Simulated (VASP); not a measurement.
Level of theory: PBEsol GGA, VASP's PBE PAW potentials (set 64) (plane waves; VASP 6.6.1).

VASP ran on this input.

### INCAR
```
NELM = 100
LORBIT = 11
ISIF = 2   ! forces and stress, cell fixed
LASPH = .TRUE.
LEFG = .TRUE.
PREC = Accurate
LWAVE = .FALSE.
GGA = PS   ! PBEsol
NEDOS = 601   ! DOS grid
ALGO = Normal   ! blocked Davidson
EDIFF = 1E-7   ! SCF stop (eV)
ENCUT = 400
ISMEAR = -5
LCHARG = .TRUE.
SYSTEM = ZnGeP2
LREAL = .FALSE.   ! projection in real space or not
LMAXMIX = 4
```

POSCAR:
```
ZnGeP2
1
   -2.7136352424     2.7136352424     5.3438107136
    2.7136352424    -2.7136352424     5.3438107136
    2.7136352424     2.7136352424    -5.3438107136
Zn Ge P
2 2 4
Direct
  1.0000000000   0.0000000000   0.0000000000
  0.7500000000   0.2500000000   0.5000000000
  0.5000000000   0.5000000000   0.0000000000
  0.2500000000   0.7500000000   0.5000000000
  0.8750000000   0.8728547264   0.4978547264
  0.1271452736   0.6250000000   0.0021452736
  0.3750000000   0.3771452736   0.5021452736
  0.6228547264   0.1250000000   0.9978547264
```

### KPOINTS
```
K-points
0
G
7 7 7
0 0 0
```

POTCAR, in this order: Zn Ge_d P (PBE.64 set). Program: vasp_std.

The run wrote:

OSZICAR:
```
       N       E                     dE             d eps       ncg     rms          rms(c)
DAV:   1     0.620610496198E+03    0.62061E+03   -0.28890E+04  4076   0.269E+03
DAV:   2     0.727575663378E+02   -0.54785E+03   -0.53365E+03  3448   0.728E+02
DAV:   3    -0.323588194799E+02   -0.10512E+03   -0.10371E+03  3852   0.193E+02
DAV:   4    -0.388842815976E+02   -0.65255E+01   -0.65011E+01  4176   0.548E+01
DAV:   5    -0.390397378115E+02   -0.15546E+00   -0.15532E+00  4144   0.905E+00    0.109E+01
DAV:   6    -0.378286207051E+02    0.12111E+01   -0.38390E+00  4642   0.404E+01    0.746E+00
DAV:   7    -0.377806064654E+02    0.48014E-01   -0.25146E+00  4125   0.917E+00    0.335E+00
DAV:   8    -0.377599900673E+02    0.20616E-01   -0.94578E-02  4306   0.218E+00    0.133E+00
DAV:   9    -0.377555007274E+02    0.44893E-02   -0.29934E-02  4392   0.183E+00    0.175E-01
DAV:  10    -0.377554237505E+02    0.76977E-04   -0.36507E-03  4335   0.789E-01    0.958E-02
DAV:  11    -0.377555466202E+02   -0.12287E-03   -0.66661E-04  4112   0.205E-01    0.612E-02
DAV:  12    -0.377555758420E+02   -0.29222E-04   -0.63466E-05  3978   0.857E-02    0.180E-02
DAV:  13    -0.377555821744E+02   -0.63324E-05   -0.16891E-05  4224   0.234E-02    0.475E-03
DAV:  14    -0.377555825211E+02   -0.34670E-06   -0.19644E-06  3813   0.146E-02    0.270E-03
DAV:  15    -0.377555825876E+02   -0.66564E-07   -0.31680E-07  3288   0.403E-03
   1 F= -.37755583E+02 E0= -.37755583E+02  d E =0.000000E+00
```

**OUTCAR**
```
------------------------ aborting loop because EDIFF is reached ----------------------------------------
  FORCE on cell =-STRESS in cart. coord.  units (eV):
  Direction    XX          YY          ZZ          XY          YZ          ZX
  --------------------------------------------------------------------------------------
  Total       -0.1169864     -0.1169864      0.0359489      0.0000000      0.0000000      0.0000000
  in kB       -1.1907810     -1.1907810      0.3659168      0.0000000      0.0000000      0.0000000
  external PRESSURE =      -0.6718818 kB  Pullay stress =       0.0000000 kB
  volume of cell :      157.40
      direct lattice vectors                 reciprocal lattice vectors
    -2.713635242  2.713635242  5.343810714     0.000000000  0.184254682  0.093566188
     2.713635242 -2.713635242  5.343810714     0.184254682  0.000000000  0.093566188
     2.713635242  2.713635242 -5.343810714     0.184254682  0.184254682  0.000000000
  FREE ENERGIE OF THE ION-ELECTRON SYSTEM (eV)
  ---------------------------------------------------
  free  energy   TOTEN  =       -37.7555825876 eV

  energy  without entropy=      -37.7555825876  energy(sigma->0) =      -37.75558259

 total charge

# of ion       s       p       d       tot
------------------------------------------
    1        0.591   0.584   9.745  10.920
    2        0.591   0.584   9.745  10.920
    3        1.101   1.240  10.087  12.427
    4        1.101   1.240  10.087  12.427
    5        1.029   1.482   0.000   2.511
    6        1.029   1.482   0.000   2.511
    7        1.029   1.482   0.000   2.511
    8        1.029   1.482   0.000   2.511
--------------------------------------------------
tot          7.500   9.575  39.663  56.739
```
(Selected blocks of OUTCAR.)

**OUTCAR**
```
 val. band max:        4.4260281982   @ k =   0.0000   0.0000   0.0000

 cond. band min:       5.4989401392   @ k =  -0.4286   0.4286   0.4286


 Fermi energy:         4.4289869656

 k-point     1 :       0.0000    0.0000    0.0000
  band No.  band energies     occupation
      1     -20.3888      2.00000
      2     -20.3876      2.00000
      3     -20.3876      2.00000
      4     -20.3823      2.00000
      5     -20.3765      2.00000
      6     -20.3765      2.00000
      7     -20.3550      2.00000
      8     -20.3515      2.00000
      9     -20.3498      2.00000
     10     -20.3463      2.00000
     11      -8.9271      2.00000
     12      -5.8306      2.00000
     13      -5.8298      2.00000
     14      -5.8298      2.00000
     15      -4.9777      2.00000
     16      -2.7298      2.00000
     17      -2.6514      2.00000
     18      -2.6143      2.00000
     19      -2.6143      2.00000
     20      -2.5621      2.00000
     21      -2.4604      2.00000
     22      -2.4495      2.00000
     23      -2.3151      2.00000
     24      -2.3017      2.00000
     25      -2.2715      2.00000
     26      -2.2715      2.00000
     27      -0.7455      2.00000
     28       0.0648      2.00000
     29       0.0648      2.00000
     30       0.3744      2.00000
     31       0.6677      2.00000
     32       1.7372      2.00000
     33       1.7372      2.00000
     34       4.3405      2.00000
     35       4.3405      2.00000
     36       4.4260      2.00000
     37       5.6561      0.00000
     38       5.8343      0.00000
     39       5.9158      0.00000
     40       7.5289      0.00000
     41       7.5289      0.00000
     42       7.6147      0.00000
     43       9.0800      0.00000

 k-point     2 :       0.1429   -0.0000    0.0000
  band No.  band energies     occupation
      1     -20.3887      2.00000
      2     -20.3875      2.00000
      3     -20.3872      2.00000
      4     -20.3824      2.00000
      5     -20.3769      2.00000
...
```

The compound is ZnGeP2 in the chalcopyrite structure. It was relaxed first.
